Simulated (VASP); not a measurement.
Computed with PBE GGA, VASP's PBE PAW potentials (set 64) (plane waves; VASP 6.6.1).

VASP input:

INCAR:
```
# general
SYSTEM   =  Zn
PREC     =  Accurate
ENCUT    =  500   # plane-wave cut-off (eV)
LREAL    =  F   # projection in real space or not
LASPH    =  T   # aspherical one-centre terms

# electronic loop
EDIFF    =  1E-6   # SCF stop (eV)
NELM     =  100   # most electronic steps
ALGO     =  Normal
LMAXMIX  =  4

# smearing
ISMEAR   =  1
SIGMA    =  0.1   # width (eV)

# functional
GGA      =  PE   # PBE

# ions
IBRION   =  2
NSW      =  40   # most ionic steps
ISIF     =  3   # ions, shape and volume
EDIFFG   =  -0.02   # ionic stop
PSTRESS  =  50   # kbar

# output
LWAVE    =  F
LCHARG   =  F
```

File POSCAR:
```
Zn
1
    1.3330441983    -2.3089007091     0.0000000000
    1.3330441983     2.3089007091    -0.0000000000
   -0.0000000000    -0.0000000000     4.9248129992
Zn
2
Direct
  0.3333330000   0.6666670000   0.2500000000
  0.6666670000   0.3333330000   0.7500000000
```

**KPOINTS**
```
kpoints
0
Gamma
16 16 8
0 0 0
```

POTCAR, in this order: Zn (PBE.64 set). Program: vasp_std.

Output of the run:

### OSZICAR
```
       N       E                     dE             d eps       ncg     rms          rms(c)
DAV:   1     0.943402035693E+02    0.94340E+02   -0.12594E+04  4920   0.231E+03
DAV:   2     0.212384218145E+00   -0.94128E+02   -0.92568E+02  4928   0.296E+02
DAV:   3    -0.242909972805E+01   -0.26415E+01   -0.26382E+01  5960   0.612E+01
DAV:   4    -0.243647775218E+01   -0.73780E-02   -0.73778E-02  5696   0.329E+00
DAV:   5    -0.243648891956E+01   -0.11167E-04   -0.11167E-04  5936   0.105E-01    0.402E+00
DAV:   6    -0.223935172142E+01    0.19714E+00   -0.97984E-01  5024   0.220E+01    0.302E+00
DAV:   7    -0.223057442836E+01    0.87773E-02   -0.29455E-02  6080   0.319E+00    0.156E+00
DAV:   8    -0.222621475267E+01    0.43597E-02   -0.18308E-03  6416   0.729E-01    0.470E-02
DAV:   9    -0.222622230035E+01   -0.75477E-05   -0.26302E-04  6824   0.246E-01    0.337E-02
DAV:  10    -0.222622514537E+01   -0.28450E-05   -0.24765E-05  5272   0.698E-02    0.278E-03
DAV:  11    -0.222622496291E+01    0.18247E-06   -0.13565E-07  3280   0.485E-03
   1 F= -.12801426E+01 E0= -.12802579E+01  d E =-.128014E+01
       N       E                     dE             d eps       ncg     rms          rms(c)
DAV:   1    -0.402128054684E+01   -0.17951E+01   -0.18346E+01  4800   0.826E+01    0.993E+00
DAV:   2    -0.241260156736E+01    0.16087E+01   -0.79919E+00  4816   0.685E+01    0.292E+00
DAV:   3    -0.225253232271E+01    0.16007E+00   -0.35717E-01  5456   0.118E+01    0.164E+00
DAV:   4    -0.219079878474E+01    0.61734E-01   -0.15743E-02  5920   0.196E+00    0.316E-01
DAV:   5    -0.218940828011E+01    0.13905E-02   -0.30365E-03  6896   0.114E+00    0.474E-02
DAV:   6    -0.218946175278E+01   -0.53473E-04   -0.30391E-04  4952   0.146E-01    0.120E-02
DAV:   7    -0.218946044091E+01    0.13119E-05   -0.24028E-05  5640   0.985E-02    0.828E-03
DAV:   8    -0.218945875640E+01    0.16845E-05   -0.10703E-06  3384   0.250E-02    0.797E-04
DAV:   9    -0.218945889213E+01   -0.13574E-06   -0.12906E-07  2640   0.596E-03
   2 F= -.13064399E+01 E0= -.13065283E+01  d E =-.262973E-01
       N       E                     dE             d eps       ncg     rms          rms(c)
DAV:   1    -0.225228276983E+01   -0.62824E-01   -0.56048E-01  4816   0.155E+01    0.160E+00
DAV:   2    -0.220736578807E+01    0.44917E-01   -0.16343E-01  4832   0.928E+00    0.527E-01
DAV:   3    -0.220325079885E+01    0.41150E-02   -0.17752E-03  5896   0.637E-01    0.287E-01
DAV:   4    -0.220147253163E+01    0.17783E-02   -0.33526E-04  6992   0.337E-01    0.112E-02
DAV:   5    -0.220148057618E+01   -0.80446E-05   -0.45596E-05  5168   0.599E-02    0.411E-03
DAV:   6    -0.220148221312E+01   -0.16369E-05   -0.31358E-07  3568   0.664E-03    0.116E-03
DAV:   7    -0.220148284190E+01   -0.62878E-06   -0.16947E-07  2592   0.529E-03
   3 F= -.13078242E+01 E0= -.13079122E+01  d E =-.276816E-01
       N       E                     dE             d eps       ncg     rms          rms(c)
DAV:   1    -0.220298118036E+01   -0.14990E-02   -0.51507E-03  4816   0.148E+00    0.155E-01
DAV:   2    -0.220256027200E+01    0.42091E-03   -0.15870E-03  4848   0.923E-01    0.502E-02
DAV:   3    -0.220252142344E+01    0.38849E-04   -0.21001E-05  6112   0.760E-02    0.275E-02
DAV:   4    -0.220250576452E+01    0.15659E-04   -0.27645E-06  4960   0.328E-02    0.107E-03
DAV:   5    -0.220250603166E+01   -0.26714E-06   -0.80940E-07  2976   0.953E-03
   4 F= -.13078184E+01 E0= -.13079064E+01  d E =-.276758E-01
       N       E                     dE             d eps       ncg     rms          rms(c)
DAV:   1    -0.220826964910E+01   -0.57639E-02   -0.12864E-01  5680   0.374E+00    0.514E-01
DAV:   2    -0.220412084821E+01    0.41488E-02   -0.74718E-03  6056   0.184E+00    0.294E-01
DAV:   3    -0.220220190268E+01    0.19189E-02   -0.15965E-03  6880   0.704E-01    0.878E-02
DAV:   4    -0.220208428579E+01    0.11762E-03   -0.36266E-04  6800   0.272E-01    0.221E-02
DAV:   5    -0.220208657659E+01   -0.22908E-05   -0.49968E-05  5624   0.110E-01    0.890E-03
DAV:   6    -0.220208553328E+01    0.10433E-05   -0.83863E-06  5032   0.599E-02    0.109E-03
DAV:   7    -0.220208547572E+01    0.57558E-07   -0.20656E-07  2552   0.782E-03
   5 F= -.13085352E+01 E0= -.13086205E+01  d E =-.716830E-03
       N       E                     dE             d eps       ncg     rms          rms(c)
DAV:   1    -0.220225100417E+01   -0.16547E-03   -0.91102E-03  5656   0.100E+00    0.137E-01
DAV:   2    -0.220195520492E+01    0.29580E-03   -0.53928E-04  6048   0.497E-01    0.781E-02
DAV:   3    -0.220182228970E+01    0.13292E-03   -0.11068E-04  6864   0.186E-01    0.237E-02
DAV:   4    -0.220181433609E+01    0.79536E-05   -0.25715E-05  6824   0.731E-02    0.585E-03
DAV:   5    -0.220181442601E+01   -0.89921E-07   -0.34608E-06  4320   0.290E-02
   6 F= -.13085702E+01 E0= -.13086425E+01  d E =-.751845E-03
```

**OUTCAR**
```
------------------------ aborting loop because EDIFF is reached ----------------------------------------
  FORCE on cell =-STRESS in cart. coord.  units (eV):
  Direction    XX          YY          ZZ          XY          YZ          ZX
  --------------------------------------------------------------------------------------
  Total        0.9168907      0.9168911      0.9128199      0.0000000     -0.0000000      0.0000000
  in kB       51.3236314     51.3236515     51.0957633      0.0000000     -0.0000000      0.0000000
  external PRESSURE =       1.2476821 kB  Pullay stress =      50.0000000 kB
  volume of cell :       28.62
      direct lattice vectors                 reciprocal lattice vectors
     1.311292934 -2.271226432 -0.000000000     0.381303054 -0.220145377 -0.000000000
     1.311292934  2.271226432  0.000000000     0.381303054  0.220145377  0.000000000
    -0.000000000 -0.000000000  4.805301498     0.000000000 -0.000000000  0.208103487
 POSITION                                       TOTAL-FORCE (eV/Angst)
 -----------------------------------------------------------------------------------
      1.31129      0.75708      1.20133         0.000000      0.000000     -0.000000
      1.31129     -0.75708      3.60398        -0.000000     -0.000000      0.000000
 -----------------------------------------------------------------------------------
    total drift:                                0.000000      0.000067      0.000004
  FREE ENERGIE OF THE ION-ELECTRON SYSTEM (eV)
  ---------------------------------------------------
  free  energy   TOTEN  =        -2.2018144260 eV

  energy  without entropy=       -2.2020313686  energy(sigma->0) =       -2.20188674
  enthalpy is  TOTEN    =        -1.3085702068 eV   P V=        0.8932442192

 reached required accuracy - stopping structural energy minimisation
```
(Selected blocks of OUTCAR.)

### CONTCAR
```
Zn
   1.00000000000000
     1.3112929344121500   -2.2712264322751916   -0.0000000000000000
     1.3112929344121500    2.2712264322751916    0.0000000000000000
    -0.0000000000000000   -0.0000000000000000    4.8053014980614517
  Zn
     2
Direct
     0.3333330000000032    0.6666669999999968    0.2500000000000000
     0.6666669999999968    0.3333330000000032    0.7500000000000000
```

### OUTCAR
```
 val. band max:        3.5453759032   @ k =   0.3750   0.0000   0.0000

 cond. band min:       3.6567054610   @ k =   0.3750   0.0625   0.0000


 Fermi energy:         3.6255716400

 k-point     1 :       0.0000    0.0000    0.0000
  band No.  band energies     occupation
      1      -7.3346      2.00000
      2      -5.3088      2.00000
      3      -4.5214      2.00000
      4      -4.2828      2.00000
      5      -4.2828      2.00000
      6      -4.2226      2.00000
      7      -4.2226      2.00000
      8      -3.8791      2.00000
      9      -3.8791      2.00000
     10      -3.6316      2.00000
     11      -3.6316      2.00000
     12      -0.3235      2.00000
     13       0.7247      2.00000
     14      18.2036      0.00000
     15      21.5252      0.00000
     16      21.5252      0.00000

 k-point     2 :       0.0625    0.0000    0.0000
  band No.  band energies     occupation
      1      -7.2149      2.00000
      2      -5.2551      2.00000
      3      -4.5095      2.00000
      4      -4.2945      2.00000
      5      -4.2531      2.00000
      6      -4.2363      2.00000
      7      -4.1946      2.00000
      8      -3.9059      2.00000
      9      -3.8914      2.00000
     10      -3.7091      2.00000
     11      -3.6297      2.00000
     12      -0.1216      2.00000
     13       0.7849      2.00000
     14      18.3356      0.00000
     15      19.3471      0.00000
     16      20.3918      0.00000

 k-point     3 :       0.1250    0.0000    0.0000
  band No.  band energies     occupation
      1      -6.8617      2.00000
      2      -5.1124      2.00000
      3      -4.4877      2.00000
      4      -4.3186      2.00000
      5      -4.2573      2.00000
      6      -4.1678      2.00000
      7      -4.1140      2.00000
      8      -4.0138      2.00000
      9      -3.9245      2.00000
     10      -3.8594      2.00000
     11      -3.6259      2.00000
     12       0.4317      2.00000
     13       0.9761      2.00000
...
```

Energy and stress use the plane-wave basis of the starting cell.

The compound is Zn in the hcp structure. This run relaxes it under an external pressure of 5 GPa. Symmetry was kept, so distortions that lower it aren't found.
